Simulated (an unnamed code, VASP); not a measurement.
**Ta2Se3S (1T-TaSSe under 1T-TaSe2, AA): VASP beside the unnamed code**

Wanted: the spread between two codes on one cell, functional and k mesh. Of the first pair: The structure shown is the start of the unnamed-code relaxation below; VASP solves that cell, so the two are compared at the walk's first step.

Main program and level: unnamed code; plane waves, with VASP 6.6.1 beside it; PBE with D3(BJ).

**1. The structure**

The cell holds 6 atoms: 3 Se, 2 Ta and 1 S. Cell: a = 3.438 Å, b = 3.437 Å, c = 51.842 Å, α = 90.0°, β = 90.0°, γ = 120.0°. Vacuum lies along c.

**2. The unnamed code: relaxation, PBE with D3(BJ)**

The unnamed code runs on its default PAW (the set named soft_2) files.

The two programs are compared at the cell with which this relaxation starts, whose forces are those of its first step.

Input file input.yaml:

```yaml
crystal:
  lattice:
    - [3.4375, 0.0, 0.0]
    - [-1.71875, 2.9769623255, 0.0]
    - [0.0, 0.0, 51.8422255908]
  atoms:
    - { symbol: Se, position: [0.6666666667, 0.3333333333, 0.3992884133] }
    - { symbol: Ta, position: [0.0, 0.0, 0.4363812067], spin: 1.0 }
    - { symbol: S, position: [0.3333333333, 0.6666666667, 0.4692032052] }
    - { symbol: Se, position: [0.6666666667, 0.3333333333, 0.528035556] }
    - { symbol: Ta, position: [0.0, 0.0, 0.5643735714], spin: 1.0 }
    - { symbol: Se, position: [0.3333333333, 0.6666666667, 0.6007115867] }
  periodic: [true, true, false]
magnetization:
  spin_polarized: true
kpoints:
  mp_grid: { grid: [12, 12, 1] }
hamiltonian:
  xc: pbe
  dispersion: d3bj
scf:
  occupations: { method: fermi_dirac, width: 0.05 }
  convergence: { dr2_threshold: 1.0e-09 }
relax:
  f_tol: 0.004
  max_steps: 90
  cell: {}
output:
  write_potential: true
  write_density: true
  volumetric_format: npy
```

On the command line:

```console
$ dft run input.yaml --threads 4 --pin off --max-ram 6144MiB --backend cpu --events-out ev --progress --plain --runs-dir out
```

Numbers of over 12 decimals in the logs are rounded to 6 here.

Log:

```text
Warning: relax.cell: scf.convergence.dr2_threshold = 1e-9 eV is looser than the 1.4358031339e-10 eV advised for a relaxation that steers and ends on the stress (1e-10 eV for each atom of the cell: 6, times the square of relax.cell.stress_2d_tol = 0.05 N/m over 20.4 Å (the atoms' height at the walk's start and 5 Å past either face), 2.446e-2 GPa, over a crystal's default 0.05). What an SCF threshold leaves in a stress goes as its square root, and in the free energy as the threshold itself, and one threshold admits the most on a small cell: [figures from the program's tests cut] Set scf.convergence.dr2_threshold to 1.4358031339e-10 eV or tighter. [rest of the remark cut]
Engine: dft, aarch64-unknown-linux-gnu
Pseudopotentials: kind: paw
Pseudopotential: Se, paw, valence charge 16, recommended cutoff 420 eV (normal), Se.paw
Pseudopotential: Ta, paw, valence charge 13, recommended cutoff 420 eV (normal), Ta.paw
Pseudopotential: S, paw, valence charge 6, recommended cutoff 420 eV (normal), S.paw
Functional definition: PBE
  parameter kappa = 0.804
  parameter beta = 0.066725
  exchange = pbe_x(kappa = kappa, mu = beta*pi^2/3)
  correlation = pbe_c(beta = beta)
Crystal: 6 atoms, lattice volume = 530.517 Å³
Basis set: ecut = 420 eV, 10313 PW (Γ), exchange–correlation on 48×48×720 points (8 copies of the dense FFT grid, shifted against one another)
Bands: 50, of which v1, the nominal top of the filled ones, is band 40 counted from 1 (39 counted from 0)
Symmetry: 6 space group operations
Space group: P3m1 (ITA 156), of the structure as read, at distance tolerance 8.1e-5 Å
Magnetic group: BNS 156.49 (UNI 1279), of the structure as read, at distance tolerance 8.1e-5 Å
k-points: 19 of 144 (time reversal used)
Non-local potential: Se, projectors of the file, l = 0: 2, l = 1: 2, l = 2: 3, l = 3: 1
Non-local potential: Ta, projectors of the file, l = 0: 3, l = 1: 2, l = 2: 2, l = 3: 1
Non-local potential: S, projectors of the file, l = 0: 2, l = 1: 2, l = 2: 2
PAW form: soft (Blöchl's): semilocal exchange-correlation on the pseudo side does not see the compensation charge
PAW one-centre angular grid: Se, 590 points (default); XC on 64 Gauss nodes
PAW one-centre angular grid: Ta, 590 points (default); XC on 64 Gauss nodes
PAW one-centre angular grid: S, 110 points (default); XC on 64 Gauss nodes
Starting moments: Σ|m| = 2 μB on 2 of 6 sites
Initial wavefunctions: pseudopotential atomic-orbital guess
Functional: x = pbe(κ = 0.804, μ = 0.219515), c = pbe(β = 0.066725)
SCF iter   1: F=—  HF=-37180.492713 eV  |F-HF|=—  |Δ(HF+E_count)|=         —  Δρ=1.16e-2 (↑1.16e-2 ↓8.65e-3)  dr2=2.98e0  dr2_m=7.59e-2  M=0.932 μB ∫|m|=1.290 μB  β_m=0.30  ethr=3.10e-3  ⟨swp⟩=14.5  Hψ=10358  notcnv=0  defer=9
Mixer restart at iter 1: flushing history
preconditioner: auto → LDOS  [metal: Δε(μ)=0.012 eV  Ē_g=8.278 eV  σ=0.050 eV  W_gap=0.06  n_scr=32 (ndim 8)  ℏωp=9.4 eV  f_vac=0.724  D(μ)=3.23/eV (n_scr^D=16)]
spin=Collinear: LDOS preconditioning applied to the charge; magnetization (m = ρ↑ − ρ↓) channel mixes plain (no charge-response kernel on spin).
SCF iter   2: F=—  HF=-37179.972702 eV  |F-HF|=—  |Δ(HF+E_count)|=   5.20e-1  Δρ=8.30e-3 (↑8.30e-3 ↓5.78e-3)  dr2=1.29e0  dr2_m=4.66e-2  M=0.837 μB ∫|m|=1.169 μB  β_m=0.56  ethr=3.10e-3  ⟨swp⟩=2.3  Hψ=2738  notcnv=0  defer=84
SCF iter   3: F=—  HF=-37179.854415 eV  |F-HF|=—  |Δ(HF+E_count)|=   1.18e-1  Δρ=2.29e-3 (↑2.29e-3 ↓2.04e-3)  dr2=1.09e-1  dr2_m=9.54e-3  M=0.500 μB ∫|m|=0.802 μB  β_m=0.78  ethr=1.61e-3  ⟨swp⟩=3.8  Hψ=3669  notcnv=0  defer=84
SCF iter   4: F=—  HF=-37179.925130 eV  |F-HF|=—  |Δ(HF+E_count)|=         —  Δρ=2.33e-3 (↑2.33e-3 ↓1.42e-3)  dr2=2.56e-2  dr2_m=1.51e-2  M=0.144 μB ∫|m|=0.303 μB  β_m=0.78  ethr=1.36e-4  ⟨swp⟩=3.1  Hψ=3962  notcnv=0  defer=83
SCF iter   5: F=—  HF=-37179.920660 eV  |F-HF|=—  |Δ(HF+E_count)|=   4.47e-3  Δρ=7.75e-4 (↑6.53e-4 ↓7.75e-4)  dr2=5.95e-4  dr2_m=2.42e-3  M=0.068 μB ∫|m|=0.156 μB  β_m=0.89  ethr=3.20e-5  ⟨swp⟩=3.0  Hψ=3945  notcnv=0  defer=86
SCF iter   6: F=—  HF=-37179.922679 eV  |F-HF|=—  |Δ(HF+E_count)|=   2.02e-3  Δρ=3.27e-4 (↑3.27e-4 ↓2.35e-4)  dr2=1.06e-3  dr2_m=3.02e-4  M=0.023 μB ∫|m|=0.056 μB  β_m=0.86  ethr=7.44e-7  ⟨swp⟩=4.3  Hψ=5135  notcnv=0  defer=86
[...]
SCF iter   4: F=-37181.119870 eV  HF=-37181.119870 eV  |F-HF|=1.82e-10  |Δ(HF+E_count)|=   2.89e-9  Δρ=7.06e-8 (↑7.06e-8 ↓6.98e-8)  dr2=1.80e-11  dr2_m=1.93e-12  M=-0.000 μB ∫|m|=0.000 μB  ethr=1.00e-12  ⟨swp⟩=14.9  Hψ=13968  notcnv=0
the starting moments were not kept: the SCF closed with an absolute magnetisation of 8.7e-6 μB, where they sum to 2 μB in size (2 sites). That is at most 0.1 of that sum. Measured as dr2_m measures the in/out step, that magnetisation stands 4.5e-12 eV from none, at or under the dr2_threshold of 1.0e-9 eV: it is no larger than a step whose dr2_m would equal this threshold.
SCF 9 converged in 4 iterations: F = -37181.119870 eV  dr2 = 1.80e-11
relax step   9: F+E_penalty+E_count = -37181.11987039 eV  Δ(F+E_penalty+E_count) = +2.764e-4 eV  max|allowed force component| = 1.099e-3 eV/Å  Δτ_max = 0.0000 Å  P = +0.005 N/m  Ω = 523.063 Å³  fix = [c, alpha, beta]  reactions: c +0.000 N/m  stress off target by 4.66e-3 N/m on what of the cell is left free  SCF on the basis re-selected at this cell (its energy is not comparable with the rows above)  (4 SCF iters)
basis re-selected at this cell: Δ(F+E_penalty+E_count) = +2.764e-4 eV, ΔP = +0.003 N/m vs the last step (what re-selecting the basis moved, of the pressure what is left beyond the Pulay correction that the steps carried, after the strain that the cell walked since its last selection, with what the two solves' SCF thresholds leave and, on support functions, any second-order correction that the steps lacked; it is no m [...]
WARN: The output density's exchange-correlation potential varies sharply where the density is thin. Do not read a vacuum level from v_tot or v_xc, or from such a field of the output density. On a cell that repeats whose density bears no net charge and no dipole along the vacuum's axis use v_es (v_loc + v_h of the components); under efield.dipole_correction with no amplitude use v_es + v_field, which holds any externa [...]
SCF converged after 4 iterations
Magnetization: -0.0000 μB (40.0000 up, 40.0000 down)
Absolute magnetization: 0.0000 μB (∫|ρ↑−ρ↓|, with the PAW one-centre terms)
Spin contamination: 0.0000 ħ² per cell (⟨S²⟩ above its minimum at these occupations)
Per-site moments (μB) at R_I (Å): [(2.297933925541613e-7, 1.073874), (-1.7721752581644976e-6, 1.019560), (1.1943407562495702e-7, 1.019560), (2.3370358672953417e-7, 1.066915), (-2.1126137957937208e-6, 1.066915), (2.1663368341175197e-7, 1.071172)]
Free energy (F): -37181.119870 eV
Harris-Foulkes:  -37181.119870 eV  (|F-HF|=1.82e-10)
Internal energy: -37181.092016 eV  (E = F + TS)
E sigma→0 (E₀):  -37181.105943 eV
Entropy (-TS):   -0.027855 eV (-4.642 meV/atom)
Fermi energy:    -4.697415 eV
--- Per-component energies (eV) ---
  E_band       = -2703.532779
  E_kinetic    = 1196.220840
  E_local      = -522403.149487  (includes V_loc(G=0)·N_el)
  E_nonlocal   = -1730.235759
  E_hartree    = 260299.937672
  E_xc         = -848.358238
  E_vxc        = -792.329013  (∫ρ·V_xc dr)
  E_paw        = -23127.213150  (= ΣΔE_a)
  E_vpaw       = 426.086608  (= ΣTr[D̂ρ^β])
  E_aug_tail   = -0.001437  (compensation charges beyond the density's cutoff)
  E_ewald      = 249433.975418
  E_disp       = -2.267874  (pairwise vdW)
  E_smearing   = -0.027855  (= −TS)
  E_closure    = 0.000000  (closes the sum)
  Σ components = -37181.119870   (vs F -37181.119870, Δ=0.00e0)
--- Forces (eV/Å), atoms counted from 1 ---
  atom   1  Se    -0.00000000     0.00000000    -0.00010435
  atom   2  Ta     0.00000000     0.00000000     0.00094100
  atom   3  S      0.00000000     0.00000000    -0.00109940
  atom   4  Se    -0.00000000    -0.00000000     0.00034755
  atom   5  Ta    -0.00000000    -0.00000000     0.00014192
  atom   6  Se     0.00000000     0.00000000    -0.00022770
  max |Σ_I F_I| component: 9.88e-7 eV/Å
--- 2D stress c σ (N/m, compression-positive) ---
        0.004662       0.000000       0.000000
        0.000000       0.004662       0.000000
        0.000000       0.000000       0.000000
  P = ½ c Tr σ = 0.0047 N/m
--- Band table (eV; the first three rows and the last of 38) ---
  k-point 0 ↑: bands = [... 36 lower, -5.0241, -4.7494, -4.5489, -4.5489, -4.5119, -4.5119, -4.3370, -4.3370, ... 6 higher]
  k-point 1 ↑: bands = [... 36 lower, -5.6114, -5.5021, -5.1331, -4.7023, -4.4076, -4.0341, -3.9885, -3.7503, ... 6 higher]
  k-point 2 ↑: bands = [... 36 lower, -6.2860, -6.0265, -5.6926, -4.8978, -4.6590, -3.7198, -3.4719, -3.2207, ... 6 higher]
  k-point 18 ↓: bands = [... 36 lower, -8.0363, -8.0138, -7.9290, -3.4028, -3.3734, -3.2932, -3.0452, -2.9784, ... 6 higher]
  the weakly bound empty levels are not read free of the cell's end (no_gap_told)
--- Relaxed structure (8 steps of the walk, 8 accepted, 1 SCFs on fresh bases) ---
  F+E_penalty+E_count = -37181.11987039 eV   max|allowed force component| = 1.099e-3 eV/Å   (the final SCF, on the basis selected at the relaxed cell)
  cell:  # Å, volume = 523.0631 Å³
    - [3.413264, -8.969013908310765e-19, 0]
    - [-1.706632, 2.955974, 0]
    - [0, 0, 51.8422255908]
  atoms:
    - { symbol: Se, position: [0.666667, 0.333333, 0.410349] }
    - { symbol: Ta, position: [1.6896221916632412e-17, 0, 0.443163] }
    - { symbol: S, position: [0.333333, 0.666667, 0.471940] }
    - { symbol: Se, position: [0.666667, 0.333333, 0.525098] }
    - { symbol: Ta, position: [-1.7345053396209453e-17, 0, 0.557412] }
    - { symbol: Se, position: [0.333333, 0.666667, 0.590032] }
```

Elapsed: 3.5 min, on 4 threads of Arm Neoverse V2, shared host; peak memory 1.4 GiB.

(Continued in part 2 of 2.)

[Lines on the potential files, build, host, timing and source positions are cut from VASP's logs without a mark.]

[Logs are printed without paths, hosts, clocks, repeated set-up lines and the standing remarks that a program may print on its own settings, such as how far it seeks lower states.]

[Hosts, paths, dates, database ids (printed as entryN), source tags and the programs' standing remarks are cut or masked in the printed files.]

[VASP runs that did not converge can be left out without a line of their own.]
